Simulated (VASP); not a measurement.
A run of VASP 6.6.1 is set up as follows.

Contents of POSCAR:

```
KH
1.0
    3.3405239173      0.0000000000      0.0000000000
    0.0000000000      3.3405239173      0.0000000000
    0.0000000000      0.0000000000      3.3405239173
K H
1 1
Direct
    0.0000000000      0.0000000000      0.0000000000
    0.5000000000      0.5000000000      0.5000000000
```

INCAR.step1

```
PREC     = Accurate       # precision mode
ENCUT    = 520            # plane-wave cutoff, eV
ISMEAR   = 0              # smearing method
SIGMA    = 0.01           # smearing width, eV
LREAL    = False          # projectors in reciprocal space
LASPH    = True           # aspherical terms in the spheres
NELM     = 100            # most SCF steps
NBANDS   = 12             # bands
GGA      = PE             # functional
ALGO     = Normal         # electronic algorithm
EDIFF    = 1E-4           # SCF threshold, eV
LWAVE    = True           # write WAVECAR
LCHARG   = False          # write CHGCAR
```

INCAR.step2

```
PREC     = Accurate       # precision mode
ENCUT    = 520            # plane-wave cutoff, eV
EDIFF    = 1E-6           # SCF threshold, eV
ISMEAR   = 0              # smearing method
SIGMA    = 0.01           # smearing width, eV
LREAL    = False          # projectors in reciprocal space
LASPH    = True           # aspherical terms in the spheres
NELM     = 100            # most SCF steps
ALGO     = Normal         # electronic algorithm
ISIF     = 2              # what is computed and relaxed
LWAVE    = False          # write WAVECAR
LCHARG   = False          # write CHGCAR
METAGGA  = R2SCAN         # meta-GGA
LMIXTAU  = True         
NBANDS   = 12             # bands
ISTART   = 1
```

Contents of KPOINTS:

```
Automatic mesh
0
Gamma
  8 8 8
```

Potentials or basis: VASP PAW PBE potentials, release 64 (K_sv, H).

Run with:

```console
$ cat potpaw_PBE.64/K_sv/POTCAR potpaw_PBE.64/H/POTCAR > POTCAR
$ cp INCAR.step1 INCAR
$ mpirun -np 1 vasp_std > vasp.out
$ cp INCAR.step2 INCAR
$ mpirun -np 1 vasp_std > vasp.out
```

Predict the band gap on the k mesh.

2.84 eV, indirect (least direct gap 4.13 eV).

Estimate the pressure.

0.4 GPa.

Caveat: the PAW data sets were made with another functional, which shifts forces and pressure a little. A k mesh can miss the band edges.

Time and hardware: the r2SCAN single point behind this (2 atoms in its input) took 75 s on one MPI rank of Intel Xeon Platinum 8375C (Ice Lake). The host was shared with other jobs, which can slow a run.
